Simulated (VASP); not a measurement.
# Si (P6_3/mmc) in VASP: further runs

The runs below take Si through single point, with PBE.

Everything below comes from runs of VASP 6.6.1. Logs are shortened: lines on timing, memory, paths and dates and some standing lists are left out, and cuts for length are marked.

**1. The cell of the first run**

The structure is hexagonal, space group P6_3/mmc (No. 194). Conventional cell: a = 3.755 Å, b = 3.755 Å, c = 6.386 Å, α = 90.00°, β = 90.00°, γ = 120.00°. Si (site symmetry 3m) has 4 Si at 2.32 to 2.36 Å within 3.1 Å.

**2. Single point, PBE (epitaxial xy strain -2.0%)**

INCAR

```
ALGO = Normal
EDIFF = 1E-6
ENCUT = 520
GGA = PE
ISIF = 2
ISMEAR = -1
LASPH = T
LCHARG = T
LELF = T
LREAL = F
LVHAR = T
LWAVE = F
NBANDS = 16
NELM = 60
PREC = Accurate
SIGMA = 0.02
```

KPOINTS

```
k-points
0
Gamma
  12 12 4
```

POSCAR

```
Si
1.0
    3.7554869723      0.0000000000      0.0000000000
   -1.8777434862      3.2523471216      0.0000000000
    0.0000000000      0.0000000000      6.3855283771
Si
4
Direct
    0.3333333333      0.6666666667      0.0023877817
    0.6666666667      0.3333333333      0.5023877817
    0.3333333333      0.6666666667      0.3726122183
    0.6666666667      0.3333333333      0.8726122183
```

Potentials or basis: VASP PAW PBE potentials, release 64 (Si).

On the command line:

```sh
$ cat potpaw_PBE.64/Si/POTCAR > POTCAR
$ mpirun -np 1 vasp_std > vasp.out
```

OUTCAR:

```text
EDIFF = 1E-6
   ENCUT = 520
   GGA = PE
   ISIF = 2
   ISMEAR = -1
   LASPH = T
   LREAL = F
   NELM = 60
   PREC = Accurate

 ion  position               nearest neighbor table
   1  0.333  0.667  0.002-   4 2.32   4 2.32   4 2.32   3 2.36
   2  0.667  0.333  0.502-   3 2.32   3 2.32   3 2.32   4 2.36
   3  0.333  0.667  0.373-   2 2.32   2 2.32   2 2.32   1 2.36
   4  0.667  0.333  0.873-   1 2.32   1 2.32   1 2.32   2 2.36

  LATTYP: Found a hexagonal cell.
 ALAT       =     3.7554869723
 C/A-ratio  =     1.7003196720

  Lattice vectors:

 A1 = (   3.7554869723,   0.0000000000,   0.0000000000)
 A2 = (  -1.8777434862,   3.2523471216,   0.0000000000)
 A3 = (   0.0000000000,   0.0000000000,   6.3855283771)

Analysis of symmetry for initial positions (statically):
=====================================================================
 Subroutine PRICEL returns:
 Original cell was already a primitive cell.

 Routine SETGRP: Setting up the symmetry group for a
 hexagonal supercell.

 Subroutine GETGRP returns: Found 24 space group operations
 (whereof  6 operations were pure point group operations)
 out of a pool of 24 trial point group operations.

The static configuration has the point symmetry C_3v.
 The point group associated with its full space group is D_6h.

Analysis of symmetry for dynamics (positions and initial velocities):
=====================================================================
 Subroutine PRICEL returns:
 Original cell was already a primitive cell.

 Routine SETGRP: Setting up the symmetry group for a
 hexagonal supercell.

 Subroutine GETGRP returns: Found 24 space group operations
 (whereof  6 operations were pure point group operations)
 out of a pool of 24 trial point group operations.

The dynamic configuration has the point symmetry C_3v.
 The point group associated with its full space group is D_6h.

 Subroutine INISYM returns: Found 24 space group operations
 (whereof  6 operations are pure point group operations),
 and found     1 'primitive' translations

----------------------------------------------------------------------------------------

                                     Primitive cell

  volume of cell :      77.9938

  direct lattice vectors                    reciprocal lattice vectors
     3.755486972  0.000000000  0.000000000     0.266277052  0.153735128  0.000000000
    -1.877743486  3.252347122  0.000000000     0.000000000  0.307470255  0.000000000
[... 91 lines left out ...]
   EDIFFG = 0.1E-04   stopping-criterion for IOM
   NSW    =      0    number of steps for IOM
   IBRION =     -1    ionic relax: 0-MD 1-quasi-New 2-CG
   NFREE  =      0    steps in history (QN), initial steepest desc. (CG)
   ISIF   =      2    stress and relaxation
   ISYM   =      2    0-nonsym 1-usesym 2-fastsym
   POTIM  = 0.5000    time-step for ionic-motion
   TEBEG  =    0.0;   TEEND  =   0.0 temperature during run
   PSTRESS=    0.0 pullay stress
   NELECT =      16.0000    total number of electrons
   NUPDOWN=      -1.0000    fix difference up-down
   EMIN   =  10.00;   EMAX   =-10.00  energy-range for DOS
   EFERMI =   0.00;   METHOD = LEGACY
   ISMEAR =    -1;   SIGMA  =   0.02  broadening in eV -4-tet -1-fermi 0-gaus
   EFERMI_NEDOS =   21; number of points for ismear=-14 and -15
   IALGO  =     38    algorithm
   IMIX   =      4    mixing-type and parameters
     AMIX     =   0.40;   BMIX     =  1.00
     AMIX_MAG =   1.60;   BMIX_MAG =  1.00
  volume/ion in A,a.u.               =      19.50       131.58
  Fermi-wavevector in a.u.,A,eV,Ry     =   0.965520  1.824569 12.683757  0.932230
  Thomas-Fermi vector in A             =   2.095244
   LORBIT       =      0    0 simple, 1 ext, 2 COOP (PROOUT), +10 PAW based schemes
   GGA     = PE    functional components
   LHFCALC =     F    Hartree Fock is set to
   AEXX    =    0.0000 exact exchange contribution
   IVDW    =     0    specifies the selected vdW correction
   LEPSILON=     F    determine dielectric tensor
   LRPA    =     F    only Hartree local field effects (RPA)
 non-spin polarized calculation
  energy-cutoff  :      520.00
  volume of cell :       77.99
 maximum number of plane-waves:      2118
 NGX is ok and might be reduce to    28
   NGX = 13   NGY = 13   NGZ = 23

 number of electron      16.0000000 magnetization

 Free energy of the ion-electron system (eV)
  ---------------------------------------------------
  ext. energy  EPLUGINS =         0.00000000
  ---------------------------------------------------
  free energy    TOTEN  =       -21.58358898 eV

  energy without entropy =      -21.58358887  energy(sigma->0) =      -21.58358893

 E-fermi :   6.6497     XC(G=0):  -9.5130

 val. band max:        6.4433734769   @ k =   0.0000   0.0000   0.0000
 cond. band min:       6.8647498341   @ k =   0.5000   0.0000   0.0000
 fundamental gap:      0.4213763571
 Fermi energy:         6.6497282765

 k-point     1 :       0.0000    0.0000    0.0000
  band No.  band energies     occupation
      1      -6.0571      2.00000
      2      -3.8389      2.00000
      3      -1.0719      2.00000
      4       4.9867      2.00000
      5       4.9867      2.00000
      6       5.8052      2.00000
[... 433 lines left out ...]
      3      -0.4302      2.00000
      4       1.3277      2.00000
      5       1.8906      2.00000
      6       3.7988      2.00000
[... 8 lines left out ...]
     15      13.5060      0.00000
     16      14.0698      0.00000

 [... further k-points ...]

------------------------ aborting loop because EDIFF is reached ----------------------------------------

  FORCE on cell =-STRESS in cart. coord.  units (eV):
  Direction    XX          YY          ZZ          XY          YZ          ZX
  --------------------------------------------------------------------------------------
  -------------------------------------------------------------------------------------
  Total        2.9924120      2.9924120      0.5563462     -0.0000000      0.0000000      0.0000000
  in kB       61.4712400     61.4712400     11.4286713     -0.0000000      0.0000000      0.0000000
  external PRESSURE =      44.7903838 kB  Pullay stress =       0.0000000 kB

 VOLUME and BASIS-vectors are now :
 -----------------------------------------------------------------------------
  energy-cutoff  :      520.00
  volume of cell :       77.99
      direct lattice vectors                 reciprocal lattice vectors
     3.755486972  0.000000000  0.000000000     0.266277052  0.153735128  0.000000000
    -1.877743486  3.252347122  0.000000000     0.000000000  0.307470255  0.000000000
     0.000000000  0.000000000  6.385528377     0.000000000  0.000000000  0.156604112

 POSITION                                       TOTAL-FORCE (eV/Angst)
 -----------------------------------------------------------------------------------
     -0.00000      2.16823      0.01525        -0.000000      0.000000      0.012789
      1.87774      1.08412      3.20801         0.000000     -0.000000      0.012789
     -0.00000      2.16823      2.37933        -0.000000      0.000000     -0.012789
      1.87774      1.08412      5.57209         0.000000     -0.000000     -0.012789
 -----------------------------------------------------------------------------------
    total drift:                               -0.000000      0.000000     -0.000000

  FREE ENERGIE OF THE ION-ELECTRON SYSTEM (eV)
  ---------------------------------------------------
  free  energy   TOTEN  =       -21.5835889785 eV

  energy  without entropy=      -21.5835888719  energy(sigma->0) =      -21.58358893
```

stdout:

```text
POSCAR found type information on POSCAR Si
 POSCAR found :  1 types and       4 ions
 scaLAPACK will be used
 LDA part: xc-table for (Slater+PW92), standard interpolation
 POSCAR, INCAR and KPOINTS ok, starting setup
 FFT: planning ... GRIDC
 FFT: planning ... GRID_SOFT
 FFT: planning ... GRID
 WAVECAR not read
 entering main loop
```

It took 37 s on 1 thread of Intel Xeon Platinum 8488C (Sapphire Rapids), shared host; peak memory 0.2 GiB.

What came out:

- Free energy: -21.5836 eV
- Pressure: 4.5 GPa
- Largest force: 0.013 eV/Å
- Band gap on the k mesh: 0.42 eV, indirect (least direct gap 1.39 eV)

Forces on the atoms (eV/Å):
```
Si   0.000  0.000  0.013
Si   0.000  0.000  0.013
Si   0.000  0.000 -0.013
Si   0.000  0.000 -0.013
```

Levels at points of the mesh, in eV from the valence-band top:
```
           k point  band 6  band 7  band 8  band 9  band 10  band 11
(0.00, 0.00, 0.00)   -0.64    0.00    0.00    1.39     1.88     2.05
(0.50, 0.00, 0.00)   -3.21   -3.09   -1.54    0.42     2.31     2.70
(0.00, 0.00, 0.50)   -0.89   -0.89   -0.89    2.08     2.08     3.00
(0.50, 0.00, 0.50)   -2.73   -2.48   -2.48    0.79     0.79     1.49
```

Caveat: the cell differs from its parent crystal (epitaxial xy strain -2.0%). A k mesh can miss the band edges.

**3. Single point, PBE**

This run uses another cell than the first one, of 20.16 Å³/atom, 1.034 times its volume.

INCAR

```
  PREC = Accurate
  ENCUT = 520
  EDIFF = 1E-7
  ISMEAR = -1
  SIGMA = 0.02
  LREAL = F
  LASPH = T
  NELM = 60
  ALGO = Normal
  ISIF = 2
  LWAVE = F
  LCHARG = F
  GGA = PE
  NBANDS = 16
```

KPOINTS

```
Automatic mesh
0
Gamma
  12 12 4
```

POSCAR

```
Si
1.0
    3.8321295636      0.0000000000      0.0000000000
   -1.9160647818      3.3187215526      0.0000000000
    0.0000000000      0.0000000000      6.3412168395
Si
4
Direct
    0.3333333333      0.6666666667      0.0005609406
    0.6666666667      0.3333333333      0.5005609406
    0.3333333333      0.6666666667      0.3744390594
    0.6666666667      0.3333333333      0.8744390594
```

Potentials or basis: VASP PAW PBE potentials, release 64 (Si).

On the command line:

```sh
$ cat potpaw_PBE.64/Si/POTCAR > POTCAR
$ mpirun -np 1 vasp_std > vasp.out
```

OUTCAR:

```text
PREC = Accurate
   ENCUT = 520
   EDIFF = 1E-7
   ISMEAR = -1
   LREAL = F
   LASPH = T
   NELM = 60
   ISIF = 2
   GGA = PE

 ion  position               nearest neighbor table
   1  0.333  0.667  0.001-   4 2.35   4 2.35   4 2.35   3 2.37
   2  0.667  0.333  0.501-   3 2.35   3 2.35   3 2.35   4 2.37
   3  0.333  0.667  0.374-   2 2.35   2 2.35   2 2.35   1 2.37
   4  0.667  0.333  0.874-   1 2.35   1 2.35   1 2.35   2 2.37

  LATTYP: Found a hexagonal cell.
 ALAT       =     3.8321295636
 C/A-ratio  =     1.6547501159

  Lattice vectors:

 A1 = (   3.8321295636,   0.0000000000,   0.0000000000)
 A2 = (  -1.9160647818,   3.3187215526,   0.0000000000)
 A3 = (   0.0000000000,   0.0000000000,   6.3412168395)

Analysis of symmetry for initial positions (statically):
=====================================================================
 Subroutine PRICEL returns:
 Original cell was already a primitive cell.

 Routine SETGRP: Setting up the symmetry group for a
 hexagonal supercell.

 Subroutine GETGRP returns: Found 24 space group operations
 (whereof  6 operations were pure point group operations)
 out of a pool of 24 trial point group operations.

The static configuration has the point symmetry C_3v.
 The point group associated with its full space group is D_6h.

Analysis of symmetry for dynamics (positions and initial velocities):
=====================================================================
 Subroutine PRICEL returns:
 Original cell was already a primitive cell.

 Routine SETGRP: Setting up the symmetry group for a
 hexagonal supercell.

 Subroutine GETGRP returns: Found 24 space group operations
 (whereof  6 operations were pure point group operations)
 out of a pool of 24 trial point group operations.

The dynamic configuration has the point symmetry C_3v.
 The point group associated with its full space group is D_6h.

 Subroutine INISYM returns: Found 24 space group operations
[... 122 lines left out ...]
  volume/ion in A,a.u.               =      20.16       136.06
  Fermi-wavevector in a.u.,A,eV,Ry     =   0.954817  1.804343 12.404107  0.911676
  Thomas-Fermi vector in A             =   2.083599
   LORBIT       =      0    0 simple, 1 ext, 2 COOP (PROOUT), +10 PAW based schemes
   GGA     = PE    functional components
   LHFCALC =     F    Hartree Fock is set to
   AEXX    =    0.0000 exact exchange contribution
   IVDW    =     0    specifies the selected vdW correction
   LEPSILON=     F    determine dielectric tensor
   LRPA    =     F    only Hartree local field effects (RPA)
 non-spin polarized calculation
  energy-cutoff  :      520.00
  volume of cell :       80.65
 maximum number of plane-waves:      2208
 NGX is ok and might be reduce to    30
   NGX = 15   NGY = 15   NGZ = 23

 number of electron      16.0000000 magnetization

 Free energy of the ion-electron system (eV)
  ---------------------------------------------------
  ext. energy  EPLUGINS =         0.00000000
  ---------------------------------------------------
  free energy    TOTEN  =       -21.65252217 eV

  energy without entropy =      -21.65252208  energy(sigma->0) =      -21.65252213

 E-fermi :   6.2195     XC(G=0):  -9.3775

 val. band max:        6.0104646355   @ k =   0.0000   0.0000   0.0000
 cond. band min:       6.4372664136   @ k =   0.5000  -0.0000   0.0000
 fundamental gap:      0.4268017781
 Fermi energy:         6.2195360240

 k-point     1 :       0.0000    0.0000    0.0000
  band No.  band energies     occupation
      1      -6.1688      2.00000
      2      -3.8959      2.00000
      3      -1.1959      2.00000
      4       4.5011      2.00000
      5       4.5011      2.00000
      6       5.6521      2.00000
[... 433 lines left out ...]
      3      -0.7279      2.00000
      4       1.0299      2.00000
      5       1.7362      2.00000
      6       3.4046      2.00000
[... 8 lines left out ...]
     15      12.9854      0.00000
     16      13.3146      0.00000

 [... further k-points ...]

------------------------ aborting loop because EDIFF is reached ----------------------------------------

  FORCE on cell =-STRESS in cart. coord.  units (eV):
  Direction    XX          YY          ZZ          XY          YZ          ZX
  --------------------------------------------------------------------------------------
  -------------------------------------------------------------------------------------
  Total        0.6250133      0.6250133      0.5285166      0.0000000     -0.0000000      0.0000000
  in kB       12.4169870     12.4169870     10.4999105      0.0000000     -0.0000000      0.0000000
  external PRESSURE =      11.7779615 kB  Pullay stress =       0.0000000 kB

 VOLUME and BASIS-vectors are now :
 -----------------------------------------------------------------------------
  energy-cutoff  :      520.00
  volume of cell :       80.65
      direct lattice vectors                 reciprocal lattice vectors
     3.832129564  0.000000000  0.000000000     0.260951511  0.150660425  0.000000000
    -1.916064782  3.318721553  0.000000000     0.000000000  0.301320850  0.000000000
     0.000000000  0.000000000  6.341216840     0.000000000  0.000000000  0.157698439

 POSITION                                       TOTAL-FORCE (eV/Angst)
 -----------------------------------------------------------------------------------
     -0.00000      2.21248      0.00356        -0.000000     -0.000000     -0.003249
      1.91606      1.10624      3.17417         0.000000      0.000000     -0.003249
     -0.00000      2.21248      2.37440         0.000000     -0.000000      0.003249
      1.91606      1.10624      5.54501        -0.000000      0.000000      0.003249
 -----------------------------------------------------------------------------------
    total drift:                               -0.000000      0.000000     -0.000000

  FREE ENERGIE OF THE ION-ELECTRON SYSTEM (eV)
  ---------------------------------------------------
  free  energy   TOTEN  =       -21.6525221734 eV

  energy  without entropy=      -21.6525220793  energy(sigma->0) =      -21.65252213
```

stdout:

```text
POSCAR found type information on POSCAR Si
 POSCAR found :  1 types and       4 ions
 scaLAPACK will be used
 LDA part: xc-table for (Slater+PW92), standard interpolation
 POSCAR, INCAR and KPOINTS ok, starting setup
 FFT: planning ... GRIDC
 FFT: planning ... GRID_SOFT
 FFT: planning ... GRID
 WAVECAR not read
 entering main loop
```

Wall time 54 s (1 thread of Intel Xeon Platinum 8488C (Sapphire Rapids), shared host); peak memory 0.21 GiB.

What came out:

```yaml
Free_energy: -21.6525 eV
Pressure: 1.2 GPa
Largest_force: 0.003 eV/Å
Band_gap_on_the_k_mesh: 0.43 eV, indirect (least direct gap 1.04 eV)
```

Forces in eV/Å, atoms in the order of the input:
```
Si   0.000  0.000 -0.003
Si   0.000  0.000 -0.003
Si   0.000  0.000  0.003
Si   0.000  0.000  0.003
```

Stress tensor (GPa, compression positive):
```
1.24 0.00 0.00
0.00 1.24 0.00
0.00 0.00 1.05
```

[end of part 1 of 2]
